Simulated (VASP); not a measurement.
These are PBE GGA, VASP's PBE PAW potentials (set 64) (plane waves; VASP) values and carry that method's errors.

VASP ran on this input.

**POSCAR**
```
CdSe
6.191330
  0.0000000000   0.5000000130   0.5000000130
  0.5000000130   0.0000000000   0.5000000130
  0.5000000130   0.5000000130   0.0000000000
Cd Se
1 1
Cart
  1.0000000259   1.0000000259   1.0000000259
  0.2500000065   0.2580758157   0.2500000065
```

### INCAR
```
! general
SYSTEM  = CdSe
PREC    = Accurate
ENCUT   = 480
LREAL   = .FALSE.
LASPH   = .TRUE.   ! aspherical one-centre terms

! electronic loop
EDIFF   = 1E-7
NELM    = 100   ! most electronic steps
ALGO    = Normal
LMAXMIX = 4   ! l cut-off of mixed one-centre charges

! smearing
ISMEAR  = 0
SIGMA   = 0.05   ! width (eV)

! functional
GGA     = PE

! ions
ISIF    = 2   ! forces and stress, cell fixed

! output
LWAVE   = .FALSE.
LCHARG  = .FALSE.
```

### KPOINTS
```
Regular mesh
0
gamma
8 8 8
```

POTCAR, in this order: Cd Se (PBE.64 set). Program: vasp_std.

**Question.** What will the output report for the number of irreducible k-points (NKPTS), number of bands (NBANDS), largest plane-wave count, number of space-group operations, FFT grid (NGX, NGY, NGZ)?

**Answer.** 
```json
{
 "number of irreducible k-points (NKPTS)": "95",
 "number of bands (NBANDS)": "13",
 "largest_plane_wave_count": "1428",
 "number_of_space_group_operations": "4",
 "FFT grid (NGX, NGY, NGZ)": "32 × 32 × 32"
}
```

The compound is CdSe in the zinc blende structure, whereas wurtzite is the usual form. This cell was strained or had an atom moved on purpose.
